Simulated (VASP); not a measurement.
# TlGa (Fm-3m) in VASP: vibrations by perturbation theory with LDA

Aim: the vibrations by perturbation theory of TlGa with LDA.

Everything below comes from runs of VASP 6.6.1. Logs are shortened: lines on timing, memory, paths and dates and some standing lists are left out, and cuts for length are marked.

## Step 1: The cell of the first run

The structure is cubic, space group Fm-3m (No. 225). The conventional cell has a = 5.562 Å, b = 5.562 Å, c = 5.562 Å, α = 90.00°, β = 90.00°, γ = 90.00°. Within 3.7 Å of Tl (site symmetry m-3m) lie 6 Ga at 2.78 Å. Within 3.7 Å of Ga (site symmetry m-3m) lie 6 Tl at 2.78 Å.

## Step 2: Vibrations by perturbation theory, LDA

Input file INCAR:

```
SYSTEM = TlGa
PREC     = Accurate       ! precision mode
ENCUT    = 520            ! plane-wave cutoff, eV
EDIFF    = 1E-8           ! SCF threshold, eV
ISMEAR   = 0              ! smearing method
SIGMA    = 0.27211        ! smearing width, eV
LREAL    = .False.        ! projectors in reciprocal space
LASPH    = .True.         ! aspherical terms in the spheres
NELM     = 60             ! most SCF steps
ALGO     = Normal         ! electronic algorithm
ISIF     = 2              ! what is computed and relaxed
LWAVE    = .False.        ! write WAVECAR
LCHARG   = .False.        ! write CHGCAR
GGA      = CA             ! functional
NBANDS   = 20             ! bands
IBRION   = 8              ! ionic algorithm
NSW      = 1              ! ionic steps
```

Input file KPOINTS:

```
Automatic mesh
0
Gamma
  12 12 12
  0 0 0
```

Input file POSCAR:

```
TlGa
1.0
    0.0000000000      2.7809730162      2.7809730162
    2.7809730162      0.0000000000      2.7809730162
    2.7809730162      2.7809730162      0.0000000000
Tl Ga
1 1
Direct
    0.0000000000      0.0000000000      0.0000000000
    0.5000000000      0.5000000000      0.5000000000
```

Potentials or basis: VASP PAW LDA potentials, release 64 (Tl_d, Ga_d).

Launch:

```
> cat potpaw_LDA.64/Tl_d/POTCAR potpaw_LDA.64/Ga_d/POTCAR > POTCAR
> mpirun -np 1 vasp_std > vasp.out
```

OUTCAR:

```text
SYSTEM = TlGa
   PREC = Accurate
   ENCUT = 520
   EDIFF = 1E-8
   ISMEAR = 0
   LREAL = .False.
   LASPH = .True.
   NELM = 60
   ISIF = 2
   GGA = CA
   IBRION = 8
   NSW = 1

 ion  position               nearest neighbor table
   1  0.000  0.000  0.000-   2 2.78   2 2.78   2 2.78   2 2.78   2 2.78   2 2.78
   2  0.500  0.500  0.500-   1 2.78   1 2.78   1 2.78   1 2.78   1 2.78   1 2.78

  LATTYP: Found a face centered cubic cell.
 ALAT       =     5.5619460324

  Lattice vectors:

 A1 = (   0.0000000000,   2.7809730162,   2.7809730162)
 A2 = (   2.7809730162,   0.0000000000,   2.7809730162)
 A3 = (   2.7809730162,   2.7809730162,   0.0000000000)

Analysis of symmetry for initial positions (statically):
=====================================================================
 Subroutine PRICEL returns:
 Original cell was already a primitive cell.

 Routine SETGRP: Setting up the symmetry group for a
 face centered cubic supercell.

 Subroutine GETGRP returns: Found 48 space group operations
 (whereof 48 operations were pure point group operations)
 out of a pool of 48 trial point group operations.

The static configuration has the point symmetry O_h .

Analysis of symmetry for dynamics (positions and initial velocities):
=====================================================================
 Subroutine PRICEL returns:
 Original cell was already a primitive cell.

 Routine SETGRP: Setting up the symmetry group for a
 face centered cubic supercell.

 Subroutine GETGRP returns: Found 48 space group operations
 (whereof 48 operations were pure point group operations)
 out of a pool of 48 trial point group operations.

The dynamic configuration has the point symmetry O_h .

 Subroutine INISYM returns: Found 48 space group operations
 (whereof 48 operations are pure point group operations),
 and found     1 'primitive' translations

----------------------------------------------------------------------------------------

                                     Primitive cell

  volume of cell :      43.0150

  direct lattice vectors                    reciprocal lattice vectors
     0.000000000  2.780973016  2.780973016    -0.179793186  0.179793186  0.179793186
     2.780973016  0.000000000  2.780973016     0.179793186 -0.179793186  0.179793186
     2.780973016  2.780973016  0.000000000     0.179793186  0.179793186 -0.179793186

  length of vectors
     3.932889756  3.932889756  3.932889756     0.311410934  0.311410934  0.311410934

  position of ions in fractional coordinates (direct lattice)
     0.000000000  0.000000000  0.000000000
     0.500000000  0.500000000  0.500000000

  ion indices of the primitive-cell ions
   primitive index   ion index
                 1           1
                 2           2

----------------------------------------------------------------------------------------

 KPOINTS: Automatic mesh

Automatic generation of k-mesh.
 Grid dimensions read from file:
 generate k-points for:   12   12   12

 Generating k-lattice:

  Cartesian coordinates                     Fractional coordinates (reciprocal lattice)
    -0.014982766  0.014982766  0.014982766     0.083333333  0.000000000  0.000000000
     0.014982766 -0.014982766  0.014982766     0.000000000  0.083333333  0.000000000
     0.014982766  0.014982766 -0.014982766     0.000000000  0.000000000  0.083333333

  Length of vectors
     0.025950911  0.025950911  0.025950911

  Shift w.r.t. Gamma in fractional coordinates (k-lattice)
     0.000000000  0.000000000  0.000000000

 Subroutine IBZKPT returns following result:
 ===========================================

 Found     72 irreducible k-points:

 Following reciprocal coordinates:
            Coordinates               Weight
  0.000000  0.000000  0.000000      1.000000
  0.083333  0.000000  0.000000      8.000000
  0.166667  0.000000  0.000000      8.000000
  0.250000  0.000000  0.000000      8.000000
  0.333333  0.000000  0.000000      8.000000
  0.416667  0.000000  0.000000      8.000000
[... 16 lines left out ...]
  0.500000  0.166667  0.000000     24.000000
 -0.416667  0.166667  0.000000     24.000000
 [... further k-points ...]
   k-points           NKPTS =     72   k-points in BZ     NKDIM =     72   number of bands    NBANDS=     20
   number of dos      NEDOS =    301   number of ions     NIONS =      2
   total plane-waves  NPLWV =  27000
   dimension x,y,z NGX =    30 NGY =   30 NGZ =   30
   dimension x,y,z NGXF=    60 NGYF=   60 NGZF=   60
   ions per type =               1   1
   NGX,Y,Z   is equivalent  to a cutoff of  12.68, 12.68, 12.68 a.u.
   NGXF,Y,Z  is equivalent  to a cutoff of  25.36, 25.36, 25.36 a.u.
 SYSTEM =  TlGa
   PREC   = accura    normal or accurate (medium, high low for compatibility)
   ISTART =      0    job   : 0-new  1-cont  2-samecut
   ICHARG =      2    charge: 1-file 2-atom 10-const
   ISPIN  =      1    spin polarized calculation?
   LNONCOLLINEAR =      F non collinear calculations
   LSORBIT =      F    spin-orbit coupling
   LASPH  =      T    aspherical Exc in radial PAW
   ENCUT  =  520.0 eV  38.22 Ry    6.18 a.u.   7.31  7.31  7.31*2*pi/ulx,y,z
   NELM   =     60;   NELMIN=  2; NELMDL= -5     # of ELM steps
   EDIFF  = 0.1E-07   stopping-criterion for ELM
   LREAL  =      F    real-space projection
   EDIFFG = 0.1E-06   stopping-criterion for IOM
   NSW    =      1    number of steps for IOM
   IBRION =      8    ionic relax: 0-MD 1-quasi-New 2-CG
   NFREE  =      0    steps in history (QN), initial steepest desc. (CG)
   ISIF   =      2    stress and relaxation
   ISYM   =      2    0-nonsym 1-usesym 2-fastsym
   POTIM  = 0.5000    time-step for ionic-motion
   TEBEG  =    0.0;   TEEND  =   0.0 temperature during run
   PSTRESS=    0.0 pullay stress
   NELECT =      26.0000    total number of electrons
   NUPDOWN=      -1.0000    fix difference up-down
   EMIN   =  10.00;   EMAX   =-10.00  energy-range for DOS
   EFERMI =   0.00;   METHOD = LEGACY
   ISMEAR =     0;   SIGMA  =   0.27  broadening in eV -4-tet -1-fermi 0-gaus
   EFERMI_NEDOS =   21; number of points for ismear=-14 and -15
   IALGO  =     38    algorithm
   IMIX   =      4    mixing-type and parameters
     AMIX     =   0.40;   BMIX     =  1.00
     AMIX_MAG =   1.60;   BMIX_MAG =  1.00
  volume/ion in A,a.u.               =      21.51       145.14
  Fermi-wavevector in a.u.,A,eV,Ry     =   1.384180  2.615721 26.068133  1.915954
  Thomas-Fermi vector in A             =   2.508708
   LORBIT       =      0    0 simple, 1 ext, 2 COOP (PROOUT), +10 PAW based schemes
   GGA     = CA    functional components
   LHFCALC =     F    Hartree Fock is set to
   AEXX    =    0.0000 exact exchange contribution
   IVDW    =     0    specifies the selected vdW correction
   LEPSILON=     F    determine dielectric tensor
   LRPA    =     F    only Hartree local field effects (RPA)
 non-spin polarized calculation
 Gauss-broadening in eV      SIGMA  =   0.27
  energy-cutoff  :      520.00
  volume of cell :       43.02
 maximum number of plane-waves:      1185
 NGX is ok and might be reduce to    30
   NGX = 15   NGY = 15   NGZ = 15

--------------------------------------- Ionic step        1  -------------------------------------------

 number of electron      26.0000013 magnetization

 Free energy of the ion-electron system (eV)
  ---------------------------------------------------
  ext. energy  EPLUGINS =         0.00000000
  ---------------------------------------------------
  free energy    TOTEN  =        -6.12005954 eV

  energy without entropy =       -6.08819483  energy(sigma->0) =       -6.10412718

 E-fermi :   6.8308     XC(G=0): -11.2654

 val. band max:        6.7941809809   @ k =   0.5000   0.2500   0.0833
 cond. band min:       6.8771519742   @ k =  -0.4167   0.2500   0.0833
 fundamental gap:      0.0829709933
 Fermi energy:         6.8308167683

 k-point     1 :       0.0000    0.0000    0.0000
  band No.  band energies     occupation
      1      -8.3909      2.00000
      2      -8.3909      2.00000
      3      -8.2849      2.00000
      4      -8.2849      2.00000
      5      -8.2849      2.00000
      6      -4.8204      2.00000
[... 541 lines left out ...]
     19      17.9791      0.00000
     20      19.1404      0.00000

 [... further k-points ...]

------------------------ aborting loop because EDIFF is reached ----------------------------------------

  FORCE on cell =-STRESS in cart. coord.  units (eV):
  Direction    XX          YY          ZZ          XY          YZ          ZX
  --------------------------------------------------------------------------------------
  -------------------------------------------------------------------------------------
  Total        1.4934811      1.4934811      1.4934811     -0.0000000     -0.0000000     -0.0000000
  in kB       55.6275571     55.6275571     55.6275571     -0.0000000     -0.0000000     -0.0000000
  external PRESSURE =      55.6275571 kB  Pullay stress =       0.0000000 kB

 VOLUME and BASIS-vectors are now :
 -----------------------------------------------------------------------------
  energy-cutoff  :      520.00
  volume of cell :       43.02
      direct lattice vectors                 reciprocal lattice vectors
     0.000000000  2.780973016  2.780973016    -0.179793186  0.179793186  0.179793186
     2.780973016  0.000000000  2.780973016     0.179793186 -0.179793186  0.179793186
     2.780973016  2.780973016  0.000000000     0.179793186  0.179793186 -0.179793186

 POSITION                                       TOTAL-FORCE (eV/Angst)
 -----------------------------------------------------------------------------------
      0.00000      0.00000      0.00000        -0.000000     -0.000000     -0.000000
      2.78097      2.78097      2.78097         0.000000      0.000000      0.000000
 -----------------------------------------------------------------------------------
    total drift:                                0.000000      0.000000      0.000000

  FREE ENERGIE OF THE ION-ELECTRON SYSTEM (eV)
  ---------------------------------------------------
  free  energy   TOTEN  =        -6.1200595388 eV

  energy  without entropy=       -6.0881948312  energy(sigma->0) =       -6.10412718

[... ionic steps 2 to 3 ...]

--------------------------------------- Ionic step        4  -------------------------------------------

------------------------ aborting loop because EDIFF is reached ----------------------------------------

[... ionic steps 5 to 6 ...]

--------------------------------------- Ionic step        7  -------------------------------------------

 Free energy of the ion-electron system (eV)
  ---------------------------------------------------
  ---------------------------------------------------
  free energy    TOTEN  =        -0.16627250 eV

  energy without entropy =       -0.16627250

------------------------ aborting loop because EDIFF is reached ----------------------------------------

 INTERNAL STRAIN TENSOR  FOR ION    2  DIRECTION 1   (eV/Angst):
 -----------------------------------------------------------------------------
     0.01436 -0.00000 -0.00000
     0.00000 -0.00971 -0.00000
    -0.00000 -0.00000 -0.00971

 INTERNAL STRAIN TENSOR FOR ION    2 for displacements in x,y,z  (eV/Angst):
          X           Y           Z          XY          YZ          ZX
  --------------------------------------------------------------------------------
  x     0.00000     0.00000     0.00000     0.00000     0.00000     0.00000
  y     0.00000     0.00000     0.00000     0.00000     0.00000     0.00000
  z     0.00000     0.00000     0.00000     0.00000     0.00000     0.00000

 SECOND DERIVATIVES (NOT SYMMETRIZED)
 ------------------------------------
               1X          1Y          1Z          2X          2Y          2Z
  1X    -4.202892    0.000000    0.000000    4.202892    0.000000    0.000000
  1Y     0.000000   -4.202892    0.000000    0.000000    4.202892    0.000000
  1Z     0.000000    0.000000   -4.202892    0.000000    0.000000    4.202892
  2X     4.212457    0.000000    0.000000   -4.212457    0.000000    0.000000
  2Y     0.000000    4.212457    0.000000    0.000000   -4.212457    0.000000
  2Z     0.000000    0.000000    4.212457    0.000000    0.000000   -4.212457

 Eigenvectors and eigenvalues of the dynamical matrix
 ----------------------------------------------------

   1 f  =    4.448798 THz    27.952624 2PiTHz  148.395938 cm-1    18.398743 meV
             X         Y         Z           dx          dy          dz
      0.000000  0.000000  0.000000     0.000000   -0.503922    0.000000
      2.780973  2.780973  2.780973    -0.000000    0.863749    0.000000
[... 21 lines left out ...]
   6 f/i=    0.002201 THz     0.013829 2PiTHz    0.073414 cm-1     0.009102 meV
             X         Y         Z           dx          dy          dz
      0.000000  0.000000  0.000000     0.658553    0.544013   -0.128140
      2.780973  2.780973  2.780973     0.384208    0.317384   -0.074758

--------------------------------------------------------------------------------------------------------

 ELASTIC MODULI CONTR FROM IONIC RELAXATION (kBar)
 Direction    XX          YY          ZZ          XY          YZ          ZX
 --------------------------------------------------------------------------------
 XX           0.0000      0.0000      0.0000      0.0000      0.0000      0.0000
 YY           0.0000      0.0000      0.0000      0.0000      0.0000      0.0000
 ZZ           0.0000      0.0000      0.0000      0.0000      0.0000      0.0000
 XY           0.0000      0.0000      0.0000      0.0000      0.0000      0.0000
 YZ           0.0000      0.0000      0.0000      0.0000      0.0000      0.0000
 ZX           0.0000      0.0000      0.0000      0.0000      0.0000      0.0000
 --------------------------------------------------------------------------------
```

Run time: 5.6 min. Hardware: 1 thread of Intel Xeon 6975P-C (Granite Rapids), shared host; peak memory 0.4 GiB.

Results:

- Highest phonon frequency at Γ: 148 cm⁻¹

Phonon frequencies in cm⁻¹ (negative: imaginary):
```tsv
q point	frequencies
(0.000, 0.000, 0.000)	0 0 0 148 148 148
```

Caveat: the cell stands under pressure or tension, which shifts response properties; so wide a smearing shifts energies and pressures; spin-orbit coupling is left out, which moves the levels of the heavy elements.
